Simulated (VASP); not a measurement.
A convergence study with VASP on AlB2 (AlB2 type): one setting is varied, all else stays as given below, so the limit is that of these other settings. Each run relaxes cell and ions from the cell shown.

```
AlB2
1.0
    1.50500    -2.60674     0.00000
    1.50500     2.60674     0.00000
    0.00000     0.00000     3.26000
Al B
1 2
Cartesian
  0.00000   0.00000   0.00000
  1.50500   0.86891   1.63000
  1.50500  -0.86891   1.63000
```

Calculation: PBE GGA, VASP's PBE PAW potentials (set 64) (plane waves; VASP). The tightest run used: 700 eV cut-off, 16×16×14 Γ-centred mesh, first-order Methfessel-Paxton smearing of 0.10 eV, potentials Al B.

Problem. The settings run are 2×2×2 mesh; 3×3×3 mesh; 4×4×3 mesh; 5×5×4 mesh; 6×6×5 mesh; 7×7×6 mesh; 8×8×7 mesh; 9×9×8 mesh; 10×10×8 mesh; 11×11×9 mesh; 12×12×10 mesh; 13×13×11 mesh; 14×14×12 mesh; 15×15×13 mesh; 16×16×14 mesh. From which on does the relaxed volume stay within 0.1 Å³/atom of the tightest run?

Solution. From 4×4×3 mesh on: it is off by 0.072 there and by no more than 0.1 in any finer run, while 3×3×3 mesh is off by 0.166.
| setting | relaxed volume (Å³/atom) | E (eV/atom) | irreducible k-points | difference judged (Å³/atom) |
|---|---|---|---|---|
| 2×2×2 mesh | 8.855 | -5.3090 | 4 | 0.253 |
| 3×3×3 mesh | 8.436 | -5.5113 | 6 | 0.166 |
| 4×4×3 mesh | 8.674 | -5.6967 | 8 | 0.072 |
| 5×5×4 mesh | 8.646 | -5.7580 | 15 | 0.044 |
| 6×6×5 mesh | 8.635 | -5.7686 | 21 | 0.033 |
| 7×7×6 mesh | 8.584 | -5.7701 | 32 | 0.018 |
| 8×8×7 mesh | 8.610 | -5.7622 | 40 | 0.008 |
| 9×9×8 mesh | 8.602 | -5.7549 | 60 | 0.000 |
| 10×10×8 mesh | 8.588 | -5.7615 | 70 | 0.014 |
| 11×11×9 mesh | 8.581 | -5.7620 | 80 | 0.021 |
| 12×12×10 mesh | 8.577 | -5.7629 | 114 | 0.025 |
| 13×13×11 mesh | 8.586 | -5.7628 | 126 | 0.016 |
| 14×14×12 mesh | 8.601 | -5.7628 | 168 | 0.001 |
| 15×15×13 mesh | 8.584 | -5.7627 | 189 | 0.018 |
| 16×16×14 mesh | 8.602 | -5.7634 | 240 | 0.000 |

Left out are rungs that failed or repeat a setting and relaxations that didn't move; long series are thinned to 24 rows.

The compound is AlB2 in the AlB2 type structure. The electron count is odd and the run is not spin-polarised, which forces a metal.
